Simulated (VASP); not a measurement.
# CoS (P-6m2) in VASP: settings compared

Aim: see how the results for CoS move with the level of theory and the settings. Levels: PBE+U, PBE. Tasks: density of states.

Everything below comes from runs of VASP 6.6.1. Logs are shortened: lines on timing, memory, paths and dates and some standing lists are left out, and cuts for length are marked.

## (1) Starting point

Symmetry: P-6m2, No. 187, hexagonal system. Conventional cell: a = 3.456 Å, b = 3.456 Å, c = 3.372 Å, α = 90.00°, β = 90.00°, γ = 120.00°. Around Co (site symmetry -6m2) lie 6 S at 2.61 Å. S (site symmetry -6m2) has 6 Co at 2.61 Å as nearest neighbours.

Measurements of this composition are mostly on another form, of space group No. 194.

## (2) Density of states, PBE+U, collinear spin, antiferromagnetic start

POSCAR

```
CoS
1.0
    3.4555228400      0.0000000000      0.0000000000
   -1.7277614200      2.9925705600      0.0000000000
    0.0000000000      0.0000000000      6.7448381800
Co S
2 2
Direct
    0.0000000000      0.0000000000      0.0000000000
    0.0000000000      0.0000000000      0.5000000000
    0.6666666667      0.3333333333      0.2500000000
    0.6666666667      0.3333333333      0.7500000000
```

INCAR.step1

```
  PREC = Accurate
  ENCUT = 520
  EDIFF = 1E-6
  ISMEAR = -1
  SIGMA = 0.05
  LREAL = F
  LASPH = T
  NELM = 120
  ALGO = Normal
  ISIF = 2
  LWAVE = F
  LCHARG = T
  ISPIN = 2
  MAGMOM = 2 -2 0 0
  LMAXMIX = 4
  LDAU = T
  LDAUTYPE = 2
  LDAUL = 2 -1
  LDAUU = 5 0
  LDAUJ = 0 0
  LDAUPRINT = 1
  GGA = PE
  NBANDS = 27
```

KPOINTS.step1

```
Automatic mesh
0
Gamma
  9 9 4
```

INCAR.step2

```
  PREC = Accurate
  ENCUT = 520
  EDIFF = 1E-6
  ISMEAR = -5
  SIGMA = 0.05
  LREAL = F
  LASPH = T
  NELM = 120
  ALGO = Normal
  ISIF = 2
  LWAVE = F
  LCHARG = F
  ISPIN = 2
  MAGMOM = 2 -2 0 0
  LORBIT = 11
  LMAXMIX = 4
  LDAU = T
  LDAUTYPE = 2
  LDAUL = 2 -1
  LDAUU = 5 0
  LDAUJ = 0 0
  LDAUPRINT = 1
  GGA = PE
  NBANDS = 27
  NEDOS = 1001
  ICHARG = 11
```

KPOINTS.step2

```
Automatic mesh
0
Gamma
  14 14 6
```

Potentials or basis: VASP PAW PBE potentials, release 64 (Co, S).

The run is started by

```
> cat potpaw_PBE.64/Co/POTCAR potpaw_PBE.64/S/POTCAR > POTCAR
> cp INCAR.step1 INCAR
> cp KPOINTS.step1 KPOINTS
> mpirun -np 1 vasp_std > vasp.out
> cp INCAR.step2 INCAR
> cp KPOINTS.step2 KPOINTS
> mpirun -np 1 vasp_std > vasp.out
```

OUTCAR:

```text
PREC = Accurate
   ENCUT = 520
   EDIFF = 1E-6
   ISMEAR = -5
   LREAL = F
   LASPH = T
   NELM = 120
   ISIF = 2
   ISPIN = 2
   LORBIT = 11
   GGA = PE
   ICHARG = 11

 ion  position               nearest neighbor table
   1  0.000  0.000  0.000-   3 2.61   4 2.61   3 2.61   4 2.61   3 2.61   4 2.61
   2  0.000  0.000  0.500-   3 2.61   4 2.61   3 2.61   4 2.61   3 2.61   4 2.61
   3  0.667  0.333  0.250-   1 2.61   2 2.61   1 2.61   2 2.61   1 2.61   2 2.61
   4  0.667  0.333  0.750-   1 2.61   2 2.61   1 2.61   2 2.61   1 2.61   2 2.61

  LATTYP: Found a hexagonal cell.
 ALAT       =     3.4555228400
 C/A-ratio  =     1.9519009112

  Lattice vectors:

 A1 = (   3.4555228400,   0.0000000000,   0.0000000000)
 A2 = (  -1.7277614200,   2.9925705600,   0.0000000000)
 A3 = (   0.0000000000,   0.0000000000,   6.7448381800)

Analysis of symmetry for initial positions (statically):
=====================================================================
 Subroutine PRICEL returns following result:

  LATTYP: Found a hexagonal cell.
 ALAT       =     3.4555228400
 C/A-ratio  =     0.9759504556
[... 12 lines left out ...]
 Subroutine GETGRP returns: Found 12 space group operations
 (whereof 12 operations were pure point group operations)
 out of a pool of 24 trial point group operations.

The static configuration has the point symmetry D_3h.

Analysis of symmetry for dynamics (positions and initial velocities):
=====================================================================
 Subroutine PRICEL returns following result:

  LATTYP: Found a hexagonal cell.
 ALAT       =     3.4555228400
 C/A-ratio  =     0.9759504556
[... 12 lines left out ...]
 Subroutine GETGRP returns: Found 12 space group operations
 (whereof 12 operations were pure point group operations)
 out of a pool of 24 trial point group operations.

The dynamic configuration has the point symmetry D_3h.

Analysis of structural, dynamic, and magnetic symmetry:
=====================================================================
 Subroutine PRICEL returns following result:

  LATTYP: Found a hexagonal cell.
 ALAT       =     3.4555228400
 C/A-ratio  =     0.9759504556
[... 12 lines left out ...]
 Subroutine GETGRP returns: Found 12 space group operations
 (whereof 12 operations were pure point group operations)
 out of a pool of 24 trial point group operations.

The overall configuration has the point symmetry D_3h.

 Subroutine INISYM returns: Found 12 space group operations
 (whereof 12 operations are pure point group operations),
 and found     2 'primitive' translations

----------------------------------------------------------------------------------------

                                     Primitive cell

  volume of cell :      34.8738

  direct lattice vectors                    reciprocal lattice vectors
     3.455522840  0.000000000  0.000000000     0.289391807  0.167080438  0.000000000
    -1.727761420  2.992570560  0.000000000     0.000000000  0.334160876  0.000000000
     0.000000000  0.000000000  3.372419090     0.000000000  0.000000000  0.296523052

  length of vectors
     3.455522840  3.455522838  3.372419090     0.334160876  0.334160876  0.296523052

  position of ions in fractional coordinates (direct lattice)
     0.000000000  0.000000000  0.000000000
     0.666666667  0.333333333  0.500000000

[... 138 lines left out ...]
  0.0000  0.0000 -0.0000 -0.0000  0.6258

 occupancies and eigenvectors

  o =  0.0959  v =  0.0000  0.0000  0.0000  0.0000  0.0000  0.0000  1.0000 -0.0000 -0.0000 -0.0000      0.0000  0.0000  0.0000  0.0000  0.0000  0.0000  0.0000  0.0000  0.0000  0.0000
  o =  0.0959  v =  0.0000  0.0000  0.0000  0.0000  0.0000  0.0000 -0.0000 -0.0000 -1.0000 -0.0000      0.0000  0.0000  0.0000  0.0000  0.0000  0.0000  0.0000  0.0000  0.0000  0.0000
  o =  0.6258  v =  0.0000  0.0000  0.0000  0.0000  0.0000  0.0000  0.0000  0.0000 -0.0000  1.0000      0.0000  0.0000  0.0000  0.0000  0.0000  0.0000  0.0000  0.0000  0.0000  0.0000
  o =  0.6258  v =  0.0000  0.0000  0.0000  0.0000  0.0000  1.0000  0.0000  0.0000  0.0000  0.0000      0.0000  0.0000  0.0000  0.0000  0.0000  0.0000  0.0000  0.0000  0.0000  0.0000
  o =  0.9506  v =  0.0000  0.0000  0.0000  0.0000  0.0000  0.0000  0.0000  1.0000 -0.0000 -0.0000      0.0000  0.0000  0.0000  0.0000  0.0000  0.0000  0.0000  0.0000  0.0000  0.0000
  o =  0.9582  v =  0.0000 -0.0000 -0.0000  0.0000 -1.0000  0.0000  0.0000  0.0000  0.0000  0.0000      0.0000  0.0000  0.0000  0.0000  0.0000  0.0000  0.0000  0.0000  0.0000  0.0000
  o =  0.9582  v =  1.0000  0.0000  0.0000  0.0000  0.0000  0.0000  0.0000  0.0000  0.0000  0.0000      0.0000  0.0000  0.0000  0.0000  0.0000  0.0000  0.0000  0.0000  0.0000  0.0000
  o =  0.9600  v =  0.0000 -0.0000 -1.0000 -0.0000  0.0000  0.0000  0.0000  0.0000  0.0000  0.0000      0.0000  0.0000  0.0000  0.0000  0.0000  0.0000  0.0000  0.0000  0.0000  0.0000
  o =  0.9698  v =  0.0000  1.0000 -0.0000  0.0000 -0.0000  0.0000  0.0000  0.0000  0.0000  0.0000      0.0000  0.0000  0.0000  0.0000  0.0000  0.0000  0.0000  0.0000  0.0000  0.0000
  o =  0.9698  v =  0.0000 -0.0000 -0.0000  1.0000  0.0000  0.0000  0.0000  0.0000  0.0000  0.0000      0.0000  0.0000  0.0000  0.0000  0.0000  0.0000  0.0000  0.0000  0.0000  0.0000

atom =   2  type =  1  l = 2

 onsite density matrix

spin component  1

  0.6258  0.0000 -0.0000 -0.0000  0.0000
  0.0000  0.0959 -0.0000  0.0000  0.0000
 -0.0000 -0.0000  0.9506 -0.0000 -0.0000
 -0.0000  0.0000 -0.0000  0.0959 -0.0000
  0.0000  0.0000 -0.0000 -0.0000  0.6258

spin component  2

  0.9582 -0.0000 -0.0000 -0.0000  0.0000
 -0.0000  0.9698 -0.0000 -0.0000 -0.0000
 -0.0000 -0.0000  0.9600  0.0000 -0.0000
 -0.0000 -0.0000  0.0000  0.9698  0.0000
  0.0000 -0.0000 -0.0000  0.0000  0.9582

 occupancies and eigenvectors

  o =  0.0959  v =  0.0000  1.0000 -0.0000 -0.0000 -0.0000  0.0000  0.0000  0.0000  0.0000  0.0000      0.0000  0.0000  0.0000  0.0000  0.0000  0.0000  0.0000  0.0000  0.0000  0.0000
  o =  0.0959  v =  0.0000  0.0000  0.0000  1.0000 -0.0000  0.0000  0.0000  0.0000  0.0000  0.0000      0.0000  0.0000  0.0000  0.0000  0.0000  0.0000  0.0000  0.0000  0.0000  0.0000
  o =  0.6258  v =  1.0000  0.0000  0.0000  0.0000  0.0000  0.0000  0.0000  0.0000  0.0000  0.0000      0.0000  0.0000  0.0000  0.0000  0.0000  0.0000  0.0000  0.0000  0.0000  0.0000
  o =  0.6258  v =  0.0000  0.0000  0.0000 -0.0000  1.0000  0.0000  0.0000  0.0000  0.0000  0.0000      0.0000  0.0000  0.0000  0.0000  0.0000  0.0000  0.0000  0.0000  0.0000  0.0000
  o =  0.9506  v =  0.0000 -0.0000 -1.0000  0.0000  0.0000  0.0000  0.0000  0.0000  0.0000  0.0000      0.0000  0.0000  0.0000  0.0000  0.0000  0.0000  0.0000  0.0000  0.0000  0.0000
  o =  0.9582  v =  0.0000  0.0000  0.0000  0.0000  0.0000  1.0000  0.0000  0.0000  0.0000  0.0000      0.0000  0.0000  0.0000  0.0000  0.0000  0.0000  0.0000  0.0000  0.0000  0.0000
  o =  0.9582  v =  0.0000  0.0000  0.0000  0.0000  0.0000  0.0000  0.0000  0.0000  0.0000  1.0000      0.0000  0.0000  0.0000  0.0000  0.0000  0.0000  0.0000  0.0000  0.0000  0.0000
  o =  0.9600  v =  0.0000  0.0000  0.0000  0.0000  0.0000  0.0000  0.0000 -1.0000 -0.0000  0.0000      0.0000  0.0000  0.0000  0.0000  0.0000  0.0000  0.0000  0.0000  0.0000  0.0000
  o =  0.9698  v =  0.0000  0.0000  0.0000  0.0000  0.0000  0.0000  1.0000  0.0000  0.0000 -0.0000      0.0000  0.0000  0.0000  0.0000  0.0000  0.0000  0.0000  0.0000  0.0000  0.0000
  o =  0.9698  v =  0.0000  0.0000  0.0000  0.0000  0.0000  0.0000  0.0000  0.0000 -1.0000  0.0000      0.0000  0.0000  0.0000  0.0000  0.0000  0.0000  0.0000  0.0000  0.0000  0.0000

 number of electron      29.9999995 magnetization       0.0000000

 Free energy of the ion-electron system (eV)
  ---------------------------------------------------
  ext. energy  EPLUGINS =         0.00000000
  ---------------------------------------------------
  free energy    TOTEN  =       -15.95043025 eV

  energy without entropy =      -15.95043025  energy(sigma->0) =      -15.95043025

 E-fermi :   5.3977     XC(G=0): -10.5405

 val. band max:        5.4883014839   @ k =   0.0000   0.0000   0.0000
 cond. band min:       5.3772508908   @ k =   0.5000  -0.0000   0.3333
 fundamental gap:     -0.1110505932
 Fermi energy:         5.3976630841

 spin component 1

 k-point     1 :       0.0000    0.0000    0.0000
  band No.  band energies     occupation
      1      -7.9812      1.00000
      2      -6.9647      1.00000
      3      -0.7805      1.00000
      4       0.3304      1.00000
      5       0.3304      1.00000
      6       0.9400      1.00000
[... 1433 lines left out ...]
     26      16.7096      0.00000
     27      17.4063      0.00000

 [... further k-points ...]

------------------------ aborting loop because EDIFF is reached ----------------------------------------

  FORCE on cell =-STRESS in cart. coord.  units (eV):
  Direction    XX          YY          ZZ          XY          YZ          ZX
  --------------------------------------------------------------------------------------
  -------------------------------------------------------------------------------------
  Total       -3.8300879     -3.8300879     -6.5445478      0.0000000      0.0000000      0.0000000
  in kB      -87.9811479    -87.9811477   -150.3351453      0.0000000      0.0000000      0.0000000
  external PRESSURE =    -108.7658136 kB  Pullay stress =       0.0000000 kB

 VOLUME and BASIS-vectors are now :
 -----------------------------------------------------------------------------
  energy-cutoff  :      520.00
  volume of cell :       69.75
      direct lattice vectors                 reciprocal lattice vectors
     3.455522840  0.000000000  0.000000000     0.289391807  0.167080438  0.000000000
    -1.727761420  2.992570560  0.000000000     0.000000000  0.334160876  0.000000000
     0.000000000  0.000000000  6.744838180     0.000000000  0.000000000  0.148261526

 POSITION                                       TOTAL-FORCE (eV/Angst)
 -----------------------------------------------------------------------------------
      0.00000      0.00000      0.00000        -0.000000      0.000000     -0.000000
      0.00000      0.00000      3.37242        -0.000000      0.000000      0.000000
      1.72776      0.99752      1.68621         0.000000     -0.000000     -0.000000
      1.72776      0.99752      5.05863         0.000000      0.000000     -0.000000
 -----------------------------------------------------------------------------------
    total drift:                               -0.000130      0.000075      0.000000

  FREE ENERGIE OF THE ION-ELECTRON SYSTEM (eV)
  ---------------------------------------------------
  free  energy   TOTEN  =       -15.9504302533 eV

  energy  without entropy=      -15.9504302533  energy(sigma->0) =      -15.95043025

 total charge

# of ion       s       p       d       tot
------------------------------------------
    1        0.271   0.247   7.183   7.701
    2        0.271   0.247   7.183   7.701
    3        1.347   2.327   0.000   3.674
    4        1.347   2.327   0.000   3.674
--------------------------------------------------
tot          3.235   5.148  14.366  22.749

 magnetization (x)

# of ion       s       p       d       tot
------------------------------------------
    1        0.015   0.008   2.427   2.449
    2       -0.015  -0.008  -2.427  -2.449
    3        0.000   0.000   0.000   0.000
    4        0.000   0.000   0.000   0.000
--------------------------------------------------
tot          0.000   0.000   0.000   0.000
```

It took 3.8 min on 1 thread of AMD EPYC 9R45 (Zen 5), shared host; peak memory 0.36 GiB.

What came out:

* Net moment: 0.00 μB per cell
* Site moments: Co +2.45, -2.45; S +0.00 μB
* Valence electrons inside the program's atomic spheres: Co 7.70; S 3.67

Levels at points of the mesh, in eV from the Fermi level:
Spin up:
| k point | band 13 | band 14 | band 15 | band 16 | band 17 | band 18 |
| --- | --- | --- | --- | --- | --- | --- |
| (0.00, 0.00, 0.00) | 0.09 | 0.09 | 0.83 | 0.83 | 2.36 | 2.85 |
| (0.50, 0.00, 0.00) | -0.74 | -0.54 | -0.26 | -0.11 | 1.71 | 3.32 |
| (0.00, 0.00, 0.50) | -0.06 | -0.06 | 0.99 | 0.99 | 2.83 | 2.83 |
| (0.50, 0.00, 0.50) | -1.43 | -0.85 | -0.17 | 0.01 | 2.50 | 3.04 |
Spin down:
| k point | band 11 | band 12 | band 13 | band 14 | band 15 | band 16 | band 17 | band 18 | band 19 | band 20 |
| --- | --- | --- | --- | --- | --- | --- | --- | --- | --- | --- |
| (0.00, 0.00, 0.00) | -1.42 | -1.22 | 0.09 | 0.09 | 0.83 | 0.83 | 2.36 | 2.85 | 2.85 | 6.51 |
| (0.50, 0.00, 0.00) | -2.43 | -1.48 | -0.74 | -0.54 | -0.26 | -0.11 | 1.71 | 3.32 | 3.34 | 4.20 |
| (0.00, 0.00, 0.50) | -1.42 | -1.42 | -0.06 | -0.06 | 0.99 | 0.99 | 2.83 | 2.83 | 4.50 | 4.64 |
| (0.50, 0.00, 0.50) | -2.27 | -2.09 | -1.43 | -0.85 | -0.17 | 0.01 | 2.50 | 3.04 | 4.03 | 4.22 |

States per cell in windows of 1 eV (zero at the Fermi level; states under -8 eV left out):
```tsv
from (eV)	up	down	Co1_d_up	Co2_d_down	Co1_d_down	Co2_d_up	S3_p_up	S3_p_down
-8.0	0.00	0.00	0.00	0.00	0.00	0.00	0.00	0.00
-7.0	0.01	0.01	0.00	0.00	0.00	0.00	0.00	0.00
-6.0	2.83	2.83	1.87	1.87	0.03	0.03	0.14	0.14
-5.0	2.77	2.77	1.88	1.88	0.10	0.10	0.12	0.12
-4.0	1.64	1.64	0.65	0.65	0.12	0.12	0.15	0.15
-3.0	2.01	2.01	0.27	0.27	0.76	0.76	0.19	0.19
-2.0	1.91	1.91	0.13	0.13	0.44	0.44	0.32	0.32
-1.0	1.99	1.99	0.08	0.08	0.95	0.95	0.24	0.24
0.0	0.99	0.99	0.02	0.02	0.60	0.60	0.10	0.10
1.0	0.02	0.02	0.00	0.00	0.00	0.00	0.00	0.00
2.0	1.13	1.13	0.01	0.01	0.67	0.67	0.02	0.02
3.0	1.42	1.42	0.01	0.01	0.90	0.90	0.05	0.05
4.0	0.69	0.69	0.01	0.01	0.07	0.07	0.04	0.04
5.0	0.92	0.92	0.02	0.02	0.06	0.06	0.07	0.07
6.0	1.06	1.06	0.03	0.03	0.05	0.05	0.06	0.06
7.0	0.96	0.96	0.02	0.02	0.03	0.03	0.04	0.04
```

Eigenvalues of the final occupation matrices:
| site | spin | trace | eigenvalues |
| --- | --- | --- | --- |
| site 1 d | 1 | 4.82 | 0.96 0.96 0.96 0.97 0.97 |
| site 1 d | 2 | 2.39 | 0.10 0.10 0.63 0.63 0.95 |
| site 2 d | 1 | 2.39 | 0.10 0.10 0.63 0.63 0.95 |
| site 2 d | 2 | 4.82 | 0.96 0.96 0.96 0.97 0.97 |

Caveat: tetrahedron occupations give inexact forces and stress in metals. The state reached can hang on the start; a lower one may exist.

(Part 1 of 3 ends here.)
